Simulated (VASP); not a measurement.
Computed with PBE GGA, VASP's PBE PAW potentials (set 64) (plane waves; VASP).

VASP ran on this input.

### INCAR
```
SYSTEM = Cd
PREC = Accurate
LCHARG = .FALSE.
LASPH = .TRUE.   ! aspherical one-centre terms
POTIM = 0.015   ! step
ENCUT = 530
NELM = 100   ! most electronic steps
EDIFF = 1E-7   ! SCF stop (eV)
LMAXMIX = 4   ! l cut-off of mixed one-centre charges
GGA = PE
LREAL = .FALSE.
ALGO = Normal   ! blocked Davidson
LWAVE = .FALSE.
ISMEAR = 1
ISIF = 3   ! ions, shape and volume
IBRION = 6   ! finite differences
NFREE = 2
SIGMA = 0.1   ! width (eV)
NSW = 1
```

**POSCAR**
```
Cd
1
    1.4965650857    -2.5921270655    -0.0000000000
    1.4965650857     2.5921270655     0.0000000000
    0.0000000000     0.0000000000     5.8510063721
Cd
2
Direct
  0.3333330000   0.6666670000   0.2500000000
  0.6666670000   0.3333330000   0.7500000000
```

KPOINTS:
```
Automatic mesh
0
Gamma
13 13 6
0 0 0
```

POTCAR, in this order: Cd (PBE.64 set). Program: vasp_std.

Output

### OSZICAR
```
...
   8 F= -.14925311E+01 E0= -.14927895E+01  d E =0.775167E-03
       N       E                     dE             d eps       ncg     rms          rms(c)
DAV:   1    -0.156587550667E+01   -0.73344E-01   -0.20824E+00 12176   0.127E+01    0.143E+00
DAV:   2    -0.151712761746E+01    0.48748E-01   -0.25448E-02 11888   0.265E+00    0.831E-01
DAV:   3    -0.149214643282E+01    0.24981E-01   -0.36227E-02 12968   0.231E+00    0.233E-01
DAV:   4    -0.149252740522E+01   -0.38097E-03   -0.37370E-03 11544   0.892E-01    0.174E-01
DAV:   5    -0.149253141600E+01   -0.40108E-05   -0.14978E-05 13352   0.648E-02    0.620E-02
DAV:   6    -0.149253143428E+01   -0.18283E-07   -0.70236E-06 12408   0.323E-02    0.291E-02
DAV:   7    -0.149253111469E+01    0.31959E-06   -0.86493E-07 12280   0.831E-03    0.309E-03
DAV:   8    -0.149253114246E+01   -0.27770E-07   -0.12556E-07  7960   0.296E-03
   9 F= -.14925311E+01 E0= -.14927895E+01  d E =0.775038E-03
       N       E                     dE             d eps       ncg     rms          rms(c)
DAV:   1    -0.152762198500E+01   -0.35091E-01   -0.18279E+00 10120   0.128E+01    0.917E-01
DAV:   2    -0.150683267378E+01    0.20789E-01   -0.10767E-02  9856   0.193E+00    0.556E-01
DAV:   3    -0.149347089396E+01    0.13362E-01   -0.14586E-02 10880   0.171E+00    0.119E-01
DAV:   4    -0.149363334343E+01   -0.16245E-03   -0.21151E-03  9768   0.657E-01    0.891E-02
DAV:   5    -0.149358366920E+01    0.49674E-04   -0.32325E-05 11136   0.654E-02    0.160E-02
DAV:   6    -0.149357859098E+01    0.50782E-05   -0.72346E-06 10968   0.283E-02    0.106E-02
DAV:   7    -0.149357913348E+01   -0.54251E-06   -0.32032E-07  9296   0.658E-03    0.242E-03
DAV:   8    -0.149357938001E+01   -0.24653E-06   -0.24283E-08  5232   0.248E-03    0.260E-03
DAV:   9    -0.149357942753E+01   -0.47521E-07   -0.88307E-09  4960   0.951E-04
  10 F= -.14935794E+01 E0= -.14937449E+01  d E =0.496349E-03
       N       E                     dE             d eps       ncg     rms          rms(c)
DAV:   1    -0.155360185254E+01   -0.60022E-01   -0.19956E+00  9896   0.125E+01    0.137E+00
DAV:   2    -0.151447704894E+01    0.39125E-01   -0.18182E-02 10088   0.264E+00    0.808E-01
DAV:   3    -0.149319252283E+01    0.21285E-01   -0.22115E-02 10584   0.230E+00    0.208E-01
DAV:   4    -0.149357000033E+01   -0.37748E-03   -0.36076E-03  9664   0.851E-01    0.155E-01
DAV:   5    -0.149357935749E+01   -0.93572E-05   -0.75302E-06 11240   0.449E-02    0.330E-02
DAV:   6    -0.149357972906E+01   -0.37157E-06   -0.14125E-06 10432   0.163E-02    0.193E-02
DAV:   7    -0.149357949288E+01    0.23618E-06   -0.38033E-07  9960   0.643E-03    0.231E-03
DAV:   8    -0.149357948471E+01    0.81709E-08   -0.29602E-08  5024   0.221E-03
  11 F= -.14935795E+01 E0= -.14937449E+01  d E =0.496358E-03
       N       E                     dE             d eps       ncg     rms          rms(c)
DAV:   1    -0.152525277358E+01   -0.31673E-01   -0.14378E+00  9968   0.105E+01    0.916E-01
DAV:   2    -0.150597556467E+01    0.19277E-01   -0.93381E-03 10024   0.188E+00    0.553E-01
DAV:   3    -0.149346776565E+01    0.12508E-01   -0.11356E-02 10752   0.168E+00    0.120E-01
DAV:   4    -0.149361590792E+01   -0.14814E-03   -0.19682E-03  9576   0.615E-01    0.874E-02
DAV:   5    -0.149353641526E+01    0.79493E-04   -0.18306E-05 11184   0.639E-02    0.147E-02
DAV:   6    -0.149352276097E+01    0.13654E-04   -0.50270E-06 10320   0.252E-02    0.946E-03
DAV:   7    -0.149352086031E+01    0.19007E-05   -0.30300E-07  8752   0.626E-03    0.306E-03
DAV:   8    -0.149352071375E+01    0.14656E-06   -0.26611E-08  4976   0.234E-03    0.153E-03
DAV:   9    -0.149352067958E+01    0.34170E-07   -0.13349E-09  4896   0.418E-04
  12 F= -.14935207E+01 E0= -.14936884E+01  d E =0.503116E-03
       N       E                     dE             d eps       ncg     rms          rms(c)
DAV:   1    -0.155353378585E+01   -0.60013E-01   -0.20789E+00  9984   0.127E+01    0.138E+00
DAV:   2    -0.151442539170E+01    0.39108E-01   -0.18264E-02  9912   0.264E+00    0.810E-01
DAV:   3    -0.149313428703E+01    0.21291E-01   -0.22188E-02 10624   0.231E+00    0.209E-01
DAV:   4    -0.149351102490E+01   -0.37674E-03   -0.35934E-03  9696   0.848E-01    0.156E-01
DAV:   5    -0.149352048734E+01   -0.94624E-05   -0.77107E-06 11264   0.470E-02    0.345E-02
DAV:   6    -0.149352093099E+01   -0.44365E-06   -0.15871E-06 10608   0.174E-02    0.200E-02
DAV:   7    -0.149352067767E+01    0.25332E-06   -0.51928E-07 10432   0.756E-03    0.148E-03
DAV:   8    -0.149352066989E+01    0.77744E-08   -0.31755E-08  5048   0.264E-03
  13 F= -.14935207E+01 E0= -.14936884E+01  d E =0.503115E-03
       N       E                     dE             d eps       ncg     rms          rms(c)
DAV:   1    -0.150915673064E+01   -0.15636E-01   -0.30883E+00 11496   0.148E+01    0.608E-01
DAV:   2    -0.150098803500E+01    0.81687E-02   -0.14716E-02 12400   0.166E+00    0.377E-01
DAV:   3    -0.149444614245E+01    0.65419E-02   -0.51702E-03 12632   0.113E+00    0.301E-02
DAV:   4    -0.149446212548E+01   -0.15983E-04   -0.11357E-03 12248   0.416E-01    0.109E-02
DAV:   5    -0.149446030439E+01    0.18211E-05   -0.76061E-06 12872   0.267E-02    0.205E-03
DAV:   6    -0.149446014610E+01    0.15830E-06   -0.94723E-08  8808   0.279E-03    0.115E-03
DAV:   7    -0.149446010463E+01    0.41470E-07   -0.89611E-08  6576   0.213E-03
  14 F= -.14944601E+01 E0= -.14947077E+01  d E =0.742924E-03
       N       E                     dE             d eps       ncg     rms          rms(c)
DAV:   1    -0.149284857456E+01    0.16116E-02   -0.54638E+00 10880   0.175E+01    0.827E-02
DAV:   2    -0.149448648148E+01   -0.16379E-02   -0.16352E-02 11456   0.111E+00    0.451E-02
DAV:   3    -0.149447135323E+01    0.15128E-04   -0.96568E-05 13008   0.823E-02    0.270E-02
DAV:   4    -0.149446058321E+01    0.10770E-04   -0.46199E-05 12120   0.466E-02    0.500E-03
DAV:   5    -0.149446028314E+01    0.30007E-06   -0.57689E-07 12280   0.593E-03    0.299E-03
DAV:   6    -0.149446010549E+01    0.17765E-06   -0.75524E-07 12216   0.573E-03    0.387E-04
DAV:   7    -0.149446009976E+01    0.57257E-08   -0.63684E-09  5800   0.712E-04
  15 F= -.14944601E+01 E0= -.14947077E+01  d E =0.742918E-03
       N       E                     dE             d eps       ncg     rms          rms(c)
DAV:   1    -0.149280980437E+01    0.16503E-02   -0.45101E+00  3584   0.164E+01    0.788E-02
DAV:   2    -0.149430700721E+01   -0.14972E-02   -0.15051E-02  3936   0.110E+00    0.341E-02
DAV:   3    -0.149430647061E+01    0.53660E-06   -0.95256E-05  4272   0.797E-02    0.230E-02
DAV:   4    -0.149430766002E+01   -0.11894E-05   -0.15560E-05  4056   0.267E-02    0.697E-03
DAV:   5    -0.149431146767E+01   -0.38077E-05   -0.31511E-06  4184   0.130E-02    0.259E-03
DAV:   6    -0.149431195434E+01   -0.48667E-06   -0.37672E-07  3008   0.368E-03    0.757E-04
DAV:   7    -0.149431232194E+01   -0.36760E-06   -0.40628E-08  2088   0.174E-03    0.202E-04
DAV:   8    -0.149431235062E+01   -0.28675E-07   -0.28644E-09  1992   0.511E-04
  16 F= -.14943124E+01 E0= -.14945599E+01  d E =0.742677E-03
       N       E                     dE             d eps       ncg     rms          rms(c)
DAV:   1    -0.149165392226E+01    0.26584E-02   -0.79054E+00  3584   0.217E+01    0.114E-01
DAV:   2    -0.149432062746E+01   -0.26667E-02   -0.26862E-02  3904   0.143E+00    0.450E-02
DAV:   3    -0.149431676702E+01    0.38604E-05   -0.17022E-04  4032   0.102E-01    0.291E-02
DAV:   4    -0.149431280995E+01    0.39571E-05   -0.18967E-05  3992   0.294E-02    0.112E-02
DAV:   5    -0.149431250455E+01    0.30540E-06   -0.61163E-06  4128   0.186E-02    0.322E-03
DAV:   6    -0.149431240067E+01    0.10388E-06   -0.63246E-07  3392   0.460E-03    0.994E-04
DAV:   7    -0.149431239414E+01    0.65297E-08   -0.25717E-08  2008   0.132E-03
  17 F= -.14943124E+01 E0= -.14945600E+01  d E =0.742680E-03
```

**OUTCAR**
```
------------------------ aborting loop because EDIFF is reached ----------------------------------------
  FORCE on cell =-STRESS in cart. coord.  units (eV):
  Direction    XX          YY          ZZ          XY          YZ          ZX
  --------------------------------------------------------------------------------------
  Total        0.4696074      0.4696075     -0.1230301      0.0000000     -0.0000000      0.0000000
  in kB       16.5742182     16.5742221     -4.3421951      0.0000000     -0.0000000      0.0000000
  external PRESSURE =       9.6020817 kB  Pullay stress =       0.0000000 kB
  volume of cell :       45.40
      direct lattice vectors                 reciprocal lattice vectors
     1.496565086 -2.592127066  0.000000000     0.334098400 -0.192891779  0.000000000
     1.496565086  2.592127066  0.000000000     0.334098400  0.192891779  0.000000000
     0.000000000  0.000000000  5.851006372     0.000000000  0.000000000  0.170910769
 POSITION                                       TOTAL-FORCE (eV/Angst)
 -----------------------------------------------------------------------------------
      1.49657      0.86404      1.44775         0.000000      0.000000      0.022482
      1.49657     -0.86404      4.38825        -0.000000     -0.000000     -0.022482
 -----------------------------------------------------------------------------------
    total drift:                               -0.000000      0.000109     -0.001422
  FREE ENERGIE OF THE ION-ELECTRON SYSTEM (eV)
  ---------------------------------------------------
  free  energy   TOTEN  =        -1.4943123941 eV

  energy  without entropy=       -1.4950550740  energy(sigma->0) =       -1.49455995

   1 f  =    2.551126 THz    16.029195 2PiTHz   85.096389 cm-1    10.550603 meV
             X         Y         Z           dx          dy          dz
      1.496565  0.864044  1.462752     0.000000    0.000000    0.707107
      1.496565 -0.864044  4.388255    -0.000000    0.000000   -0.707107

   2 f  =    0.912244 THz     5.731796 2PiTHz   30.429176 cm-1     3.772735 meV
             X         Y         Z           dx          dy          dz
      1.496565  0.864044  1.462752    -0.000000    0.707107   -0.000000
      1.496565 -0.864044  4.388255     0.000000   -0.707107   -0.000000

   3 f  =    0.912244 THz     5.731796 2PiTHz   30.429172 cm-1     3.772735 meV
             X         Y         Z           dx          dy          dz
      1.496565  0.864044  1.462752     0.707107    0.000000    0.000000
      1.496565 -0.864044  4.388255    -0.707107   -0.000000    0.000000

   4 f  =    0.000000 THz     0.000000 2PiTHz    0.000001 cm-1     0.000000 meV
             X         Y         Z           dx          dy          dz
      1.496565  0.864044  1.462752    -0.000812    0.140250    0.693058
      1.496565 -0.864044  4.388255    -0.000812    0.140250    0.693058

   5 f  =    0.000000 THz     0.000000 2PiTHz    0.000000 cm-1     0.000000 meV
             X         Y         Z           dx          dy          dz
      1.496565  0.864044  1.462752     0.402898   -0.569460    0.115710
      1.496565 -0.864044  4.388255     0.402898   -0.569460    0.115710

   6 f  =    0.000000 THz     0.000000 2PiTHz    0.000000 cm-1     0.000000 meV
             X         Y         Z           dx          dy          dz
      1.496565  0.864044  1.462752     0.581096    0.395026   -0.079258
      1.496565 -0.864044  4.388255     0.581096    0.395026   -0.079258

 ELASTIC MODULI CONTR FROM IONIC RELAXATION (kBar)
 Direction    XX          YY          ZZ          XY          YZ          ZX
 --------------------------------------------------------------------------------
 XX         -14.8613     14.8613      0.0000     -0.0000      0.0000      0.0000
 YY          14.8613    -14.8613     -0.0000      0.0000      0.0000      0.0000
 ZZ           0.0000     -0.0000     -0.0000      0.0000      0.0000      0.0000
 XY          -0.0000      0.0000      0.0000    -14.8613      0.0000      0.0000
 YZ           0.0000      0.0000      0.0000      0.0000      0.0000      0.0000
 ZX           0.0000      0.0000      0.0000      0.0000      0.0000      0.0000
 --------------------------------------------------------------------------------

 TOTAL ELASTIC MODULI (kBar)
 Direction    XX          YY          ZZ          XY          YZ          ZX
 --------------------------------------------------------------------------------
 XX        1404.6493    276.5003    108.6652     -0.0000     -0.0000      0.0000
 YY         276.5003   1404.6499    108.6652      0.0000     -0.0000      0.0000
 ZZ         108.6652    108.6652    639.3892      0.0000     -0.0000      0.0000
 XY          -0.0000      0.0000      0.0000    564.0747     -0.0000     -0.0000
 YZ          -0.0000      0.0000     -0.0000      0.0000    283.5047      0.0000
 ZX           0.0000      0.0000      0.0000     -0.0000      0.0000    283.5046
 --------------------------------------------------------------------------------
```
(Selected blocks of OUTCAR.)

Finite-difference elastic constants of metals are sensitive to mesh and smearing; the constants, and not only the shear ones, can be off by tens of GPa.

The compound is Cd in the hcp structure. It was relaxed first, which changed the volume by +5 %, but with the settings of this run the undisplaced cell is not stress-free: +1.66 GPa in the basal plane and −0.44 GPa along c (VASP's sign, positive when compressed). The moduli are those of this stressed cell on this mesh and should not be taken as converged PBE values.
